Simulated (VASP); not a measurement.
# RbSrH2I (P4/mmm) in VASP: further runs

Runs on RbSrH2I. Level: LDA. Tasks: single point, relaxation of cell and atoms.

Everything below comes from runs of VASP 6.6.1. Logs are shortened: lines on timing, memory, paths and dates and some standing lists are left out, and cuts for length are marked.

### Step 1. The cell of the first run

The structure is tetragonal, space group P4/mmm (No. 123). Conventional cell: a = 4.848 Å, b = 4.848 Å, c = 6.378 Å, α = 90.00°, β = 90.00°, γ = 90.00°. Within 4.5 Å of Rb (site symmetry 4/mmm) lie 4 I at 3.43 Å and 8 H at 4.01 Å. Within 3.2 Å of Sr (site symmetry 4/mmm) lie 4 H at 2.42 Å and 2 I at 3.19 Å. Within 3.2 Å of H (site symmetry mmm) lie 2 Sr at 2.42 Å. I (site symmetry 4/mmm) has 2 Sr at 3.19 Å and 4 Rb at 3.43 Å and 8 H at 4.01 Å within 4.2 Å.

### Step 2. Single point, LDA

INCAR

```
  ALGO = Normal
  EDIFF = 1E-7
  ENCUT = 520
  ISIF = 2
  ISMEAR = 0
  LASPH = True
  LCHARG = True
  LELF = True
  LREAL = False
  LVHAR = True
  LWAVE = False
  NBANDS = 22
  NELM = 80
  PREC = Accurate
  SIGMA = 0.02
```

KPOINTS

```
k-points
0
Gamma
  6 6 4
```

POSCAR

```
RbSrH2I
1.0
    4.8482566410      0.0000000000      0.0000000000
    0.0000000000      4.8482566410      0.0000000000
    0.0000000000      0.0000000000      6.3780069737
Rb Sr H I
1 1 2 1
Direct
    0.0000000000      0.0000000000      0.0000000000
    0.5000000000      0.5000000000      0.5000000000
    0.5000000000      0.0000000000      0.5000000000
    0.0000000000      0.5000000000      0.5000000000
    0.5000000000      0.5000000000      0.0000000000
```

Potentials or basis: VASP PAW LDA potentials, release 64 (Rb_sv, Sr_sv, H, I).

Command:

```
$ cat potpaw_LDA.64/Rb_sv/POTCAR potpaw_LDA.64/Sr_sv/POTCAR potpaw_LDA.64/H/POTCAR potpaw_LDA.64/I/POTCAR > POTCAR
$ mpirun -np 1 vasp_std > vasp.out
```

OUTCAR:

```text
EDIFF = 1E-7
   ENCUT = 520
   ISIF = 2
   ISMEAR = 0
   LASPH = True
   LREAL = False
   NELM = 80
   PREC = Accurate

 ion  position               nearest neighbor table
   1  0.000  0.000  0.000-   5 3.43   5 3.43   5 3.43   5 3.43   2 4.68   2 4.68   2 4.68   2 4.68
                             2 4.68   2 4.68   2 4.68   2 4.68
   2  0.500  0.500  0.500-   3 2.42   4 2.42   3 2.42   4 2.42   5 3.19   5 3.19   1 4.68   1 4.68
                             1 4.68   1 4.68   1 4.68   1 4.68   1 4.68   1 4.68
   3  0.500  0.000  0.500-   2 2.42   2 2.42
   4  0.000  0.500  0.500-   2 2.42   2 2.42
   5  0.500  0.500  0.000-   2 3.19   2 3.19   1 3.43   1 3.43   1 3.43   1 3.43

  LATTYP: Found a simple tetragonal cell.
 ALAT       =     4.8482566410
 C/A-ratio  =     1.3155258572

  Lattice vectors:

 A1 = (   4.8482566410,   0.0000000000,   0.0000000000)
 A2 = (   0.0000000000,   4.8482566410,   0.0000000000)
 A3 = (   0.0000000000,   0.0000000000,   6.3780069737)

Analysis of symmetry for initial positions (statically):
=====================================================================
 Subroutine PRICEL returns:
 Original cell was already a primitive cell.

 Routine SETGRP: Setting up the symmetry group for a
 simple tetragonal supercell.

 Subroutine GETGRP returns: Found 16 space group operations
 (whereof 16 operations were pure point group operations)
 out of a pool of 16 trial point group operations.

The static configuration has the point symmetry D_4h.

Analysis of symmetry for dynamics (positions and initial velocities):
=====================================================================
 Subroutine PRICEL returns:
 Original cell was already a primitive cell.

 Routine SETGRP: Setting up the symmetry group for a
 simple tetragonal supercell.

 Subroutine GETGRP returns: Found 16 space group operations
 (whereof 16 operations were pure point group operations)
 out of a pool of 16 trial point group operations.

The dynamic configuration has the point symmetry D_4h.

 Subroutine INISYM returns: Found 16 space group operations
 (whereof 16 operations are pure point group operations),
 and found     1 'primitive' translations

----------------------------------------------------------------------------------------

                                     Primitive cell

  volume of cell :     149.9188

  direct lattice vectors                    reciprocal lattice vectors
     4.848256641  0.000000000  0.000000000     0.206259708  0.000000000  0.000000000
     0.000000000  4.848256641  0.000000000     0.000000000  0.206259708  0.000000000
     0.000000000  0.000000000  6.378006974     0.000000000  0.000000000  0.156788791

  length of vectors
     4.848256641  4.848256641  6.378006974     0.206259708  0.206259708  0.156788791

  position of ions in fractional coordinates (direct lattice)
     0.000000000  0.000000000  0.000000000
     0.500000000  0.500000000  0.500000000
     0.500000000  0.000000000  0.500000000
     0.000000000  0.500000000  0.500000000
     0.500000000  0.500000000  0.000000000

  ion indices of the primitive-cell ions
   primitive index   ion index
                 1           1
                 2           2
                 3           3
                 4           4
                 5           5

----------------------------------------------------------------------------------------

 KPOINTS: k-points

Automatic generation of k-mesh.
 Grid dimensions read from file:
 generate k-points for:    6    6    4

 Generating k-lattice:

  Cartesian coordinates                     Fractional coordinates (reciprocal lattice)
     0.034376618  0.000000000  0.000000000     0.166666667  0.000000000  0.000000000
     0.000000000  0.034376618  0.000000000     0.000000000  0.166666667  0.000000000
     0.000000000  0.000000000  0.039197198     0.000000000  0.000000000  0.250000000

  Length of vectors
     0.034376618  0.034376618  0.039197198

  Shift w.r.t. Gamma in fractional coordinates (k-lattice)
     0.000000000  0.000000000  0.000000000

 Subroutine IBZKPT returns following result:
 ===========================================

 Found     30 irreducible k-points:

 Following reciprocal coordinates:
            Coordinates               Weight
  0.000000  0.000000  0.000000      1.000000
  0.166667  0.000000  0.000000      4.000000
  0.333333  0.000000  0.000000      4.000000
  0.500000  0.000000  0.000000      2.000000
  0.166667  0.166667  0.000000      4.000000
  0.333333  0.166667  0.000000      8.000000
[... 16 lines left out ...]
  0.333333  0.000000  0.500000      4.000000
  0.500000  0.000000  0.500000      2.000000
 [... further k-points ...]
   k-points           NKPTS =     30   k-points in BZ     NKDIM =     30   number of bands    NBANDS=     22
   number of dos      NEDOS =    301   number of ions     NIONS =      5
   total plane-waves  NPLWV =  62208
   dimension x,y,z NGX =    36 NGY =   36 NGZ =   48
   dimension x,y,z NGXF=    72 NGYF=   72 NGZF=   96
   ions per type =               1   1   2   1
   NGX,Y,Z   is equivalent  to a cutoff of  12.34, 12.34, 12.51 a.u.
   NGXF,Y,Z  is equivalent  to a cutoff of  24.69, 24.69, 25.02 a.u.
 SYSTEM =  unknown system
   PREC   = accura    normal or accurate (medium, high low for compatibility)
   ISTART =      0    job   : 0-new  1-cont  2-samecut
   ICHARG =      2    charge: 1-file 2-atom 10-const
   ISPIN  =      1    spin polarized calculation?
   LNONCOLLINEAR =      F non collinear calculations
   LSORBIT =      F    spin-orbit coupling
   LASPH  =      T    aspherical Exc in radial PAW
   ENCUT  =  520.0 eV  38.22 Ry    6.18 a.u.   9.01  9.01 11.86*2*pi/ulx,y,z
   NELM   =     80;   NELMIN=  2; NELMDL= -5     # of ELM steps
   EDIFF  = 0.1E-06   stopping-criterion for ELM
   LREAL  =      F    real-space projection
   EDIFFG = 0.1E-05   stopping-criterion for IOM
   NSW    =      0    number of steps for IOM
   IBRION =     -1    ionic relax: 0-MD 1-quasi-New 2-CG
   NFREE  =      0    steps in history (QN), initial steepest desc. (CG)
   ISIF   =      2    stress and relaxation
   ISYM   =      2    0-nonsym 1-usesym 2-fastsym
   POTIM  = 0.5000    time-step for ionic-motion
   TEBEG  =    0.0;   TEEND  =   0.0 temperature during run
   PSTRESS=    0.0 pullay stress
   NELECT =      28.0000    total number of electrons
   NUPDOWN=      -1.0000    fix difference up-down
   EMIN   =  10.00;   EMAX   =-10.00  energy-range for DOS
   EFERMI =   0.00;   METHOD = LEGACY
   ISMEAR =     0;   SIGMA  =   0.02  broadening in eV -4-tet -1-fermi 0-gaus
   EFERMI_NEDOS =   21; number of points for ismear=-14 and -15
   IALGO  =     38    algorithm
   IMIX   =      4    mixing-type and parameters
     AMIX     =   0.40;   BMIX     =  1.00
     AMIX_MAG =   1.60;   BMIX_MAG =  1.00
  volume/ion in A,a.u.               =      29.98       202.34
  Fermi-wavevector in a.u.,A,eV,Ry     =   0.935784  1.768375 11.914499  0.875691
  Thomas-Fermi vector in A             =   2.062726
   LORBIT       =      0    0 simple, 1 ext, 2 COOP (PROOUT), +10 PAW based schemes
   GGA     = CA    functional components
   LHFCALC =     F    Hartree Fock is set to
   AEXX    =    0.0000 exact exchange contribution
   IVDW    =     0    specifies the selected vdW correction
   LEPSILON=     F    determine dielectric tensor
   LRPA    =     F    only Hartree local field effects (RPA)
 non-spin polarized calculation
 Gauss-broadening in eV      SIGMA  =   0.02
  energy-cutoff  :      520.00
  volume of cell :      149.92
 maximum number of plane-waves:      4056
   NGX = 19   NGY = 19   NGZ = 23

 number of electron      27.9999998 magnetization

 Free energy of the ion-electron system (eV)
  ---------------------------------------------------
  ext. energy  EPLUGINS =         0.00000000
  ---------------------------------------------------
  free energy    TOTEN  =       -15.46883653 eV

  energy without entropy =      -15.46883653  energy(sigma->0) =      -15.46883653

 E-fermi :   0.5785     XC(G=0):  -7.7904

 val. band max:        0.4406856731   @ k =   0.5000   0.5000   0.0000
 cond. band min:       2.7133046591   @ k =   0.5000   0.5000   0.0000
 fundamental gap:      2.2726189860
 Fermi energy:         0.5784823004

 k-point     1 :       0.0000    0.0000    0.0000
  band No.  band energies     occupation
      1     -33.4720      2.00000
      2     -26.2494      2.00000
      3     -15.8554      2.00000
      4     -15.4980      2.00000
      5     -15.4980      2.00000
      6     -12.4213      2.00000
[... 14 lines left out ...]
     21       5.8170      0.00000
     22       6.8936      0.00000

 k-point     2 :       0.1667    0.0000    0.0000
  band No.  band energies     occupation
      1     -33.4717      2.00000
      2     -26.2484      2.00000
      3     -15.8546      2.00000
      4     -15.5124      2.00000
      5     -15.4973      2.00000
      6     -12.4706      2.00000
[... 14 lines left out ...]
     21       5.8784      0.00000
     22       6.1802      0.00000

 k-point     3 :       0.3333    0.0000    0.0000
  band No.  band energies     occupation
      1     -33.4710      2.00000
      2     -26.2464      2.00000
      3     -15.8529      2.00000
      4     -15.5410      2.00000
      5     -15.4961      2.00000
      6     -12.5614      2.00000
[... 14 lines left out ...]
     21       5.7446      0.00000
     22       6.1338      0.00000
[... 476 lines left out ...]
 k-point    23 :       0.3333    0.0000    0.5000
  band No.  band energies     occupation
      1     -33.4710      2.00000
      2     -26.2463      2.00000
      3     -15.9161      2.00000
      4     -15.5405      2.00000
      5     -15.4954      2.00000
      6     -12.3851      2.00000
[... 14 lines left out ...]
     21       6.8815      0.00000
     22       7.0364      0.00000

 k-point    24 :       0.5000    0.0000    0.5000
  band No.  band energies     occupation
      1     -33.4707      2.00000
      2     -26.2453      2.00000
      3     -15.9157      2.00000
      4     -15.5548      2.00000
      5     -15.4948      2.00000
      6     -12.4304      2.00000
[... 14 lines left out ...]
     21       6.7976      0.00000
     22       7.1928      0.00000

 [... further k-points ...]

------------------------ aborting loop because EDIFF is reached ----------------------------------------

  FORCE on cell =-STRESS in cart. coord.  units (eV):
  Direction    XX          YY          ZZ          XY          YZ          ZX
  --------------------------------------------------------------------------------------
  -------------------------------------------------------------------------------------
  Total        0.0536743      0.0536743      0.0536271      0.0000000      0.0000000      0.0000000
  in kB        0.5736152      0.5736152      0.5731107      0.0000000      0.0000000      0.0000000
  external PRESSURE =       0.5734470 kB  Pullay stress =       0.0000000 kB

 VOLUME and BASIS-vectors are now :
 -----------------------------------------------------------------------------
  energy-cutoff  :      520.00
  volume of cell :      149.92
      direct lattice vectors                 reciprocal lattice vectors
     4.848256641  0.000000000  0.000000000     0.206259708  0.000000000  0.000000000
     0.000000000  4.848256641  0.000000000     0.000000000  0.206259708  0.000000000
     0.000000000  0.000000000  6.378006974     0.000000000  0.000000000  0.156788791

 POSITION                                       TOTAL-FORCE (eV/Angst)
 -----------------------------------------------------------------------------------
      0.00000      0.00000      0.00000         0.000000      0.000000      0.000000
      2.42413      2.42413      3.18900         0.000000      0.000000      0.000000
      2.42413      0.00000      3.18900         0.000000      0.000000      0.000000
      0.00000      2.42413      3.18900         0.000000      0.000000      0.000000
      2.42413      2.42413      0.00000         0.000000      0.000000      0.000000
 -----------------------------------------------------------------------------------
    total drift:                                0.000000      0.000000      0.000000

  FREE ENERGIE OF THE ION-ELECTRON SYSTEM (eV)
  ---------------------------------------------------
  free  energy   TOTEN  =       -15.4688365333 eV

  energy  without entropy=      -15.4688365333  energy(sigma->0) =      -15.46883653
```

Run time: 43 s. Hardware: 1 thread of Intel Xeon 6975P-C (Granite Rapids), shared host; peak memory 0.27 GiB.

What came out:

- Free energy: -15.4688 eV
- Pressure: 0.1 GPa
- Band gap on the k mesh: 2.27 eV

Caveat: spin-orbit coupling is left out, which moves the levels of the heavy elements.

### Step 3. Relaxation of cell and atoms, LDA

INCAR

```
  ALGO = Normal
  EDIFF = 1E-7
  EDIFFG = -0.005
  ENCUT = 600
  GGA = CA
  IBRION = 2
  ISIF = 3
  ISMEAR = 0
  LASPH = True
  LCHARG = False
  LREAL = False
  LWAVE = False
  NELM = 60
  NSW = 100
  PREC = Accurate
  SIGMA = 0.02
```

KPOINTS is that of step 2.

POSCAR is that of step 2.

Potentials or basis: VASP PAW LDA potentials, release 64 (Rb_sv, Sr_sv, H, I).

Command:

```
$ cat potpaw_LDA.64/Rb_sv/POTCAR potpaw_LDA.64/Sr_sv/POTCAR potpaw_LDA.64/H/POTCAR potpaw_LDA.64/I/POTCAR > POTCAR
$ mpirun -np 1 vasp_std > vasp.out
```

Wall time 2 min (1 thread of Intel Xeon 6975P-C (Granite Rapids), shared host); peak memory 0.33 GiB.

Results (log left out):

- Free energy: -15.4696 eV
- Relaxed volume: 30.08 Å³/atom
- Relaxed cell: a = 4.853 Å, b = 4.853 Å, c = 6.385 Å, α = 90.00°, β = 90.00°, γ = 90.00°
- Space group after relaxing (to 0.1 Å): P4/mmm (No. 123)
- Energy gained by relaxing: 0.0 meV/atom
- Ionic steps: 3
- Pressure after relaxing: 0.0 GPa
- Band gap on the k mesh: 2.28 eV

Step by step:
```csv
step,energy change (eV),largest force (eV/Å),pressure (GPa),volume (Å³)
1,0.0000,0.0000,0.07,149.92
2,-0.0001,0.0000,0.03,150.22
3,-0.0001,0.0000,0.01,150.40
```

Final structure:
```
CELL_PARAMETERS angstrom
4.85346 0.00000 0.00000
0.00000 4.85346 0.00000
0.00000 0.00000 6.38481
ATOMIC_POSITIONS crystal
Rb 0.00000 0.00000 0.00000
Sr 0.50000 0.50000 0.50000
H 0.50000 0.00000 0.50000
H 0.00000 0.50000 0.50000
I 0.50000 0.50000 0.00000
```

Levels at points of the mesh, in eV from the valence-band top:
```
           k point  band 12  band 13  band 14  band 15  band 16  band 17
(0.00, 0.00, 0.00)    -2.26    -2.15    -0.80     3.30     3.67     3.95
(0.50, 0.00, 0.00)    -2.66    -1.35    -0.28     2.75     4.25     4.45
(0.50, 0.50, 0.00)    -2.61     0.00     0.00     2.28     2.46     2.46
(0.00, 0.00, 0.50)    -2.32    -1.65    -0.74     2.54     2.92     4.94
(0.50, 0.00, 0.50)    -2.72    -1.16    -0.46     3.82     4.37     4.47
(0.50, 0.50, 0.50)    -2.74    -0.31    -0.31     2.93     4.31     4.52
```

Caveat: spin-orbit coupling is left out, which moves the levels of the heavy elements.
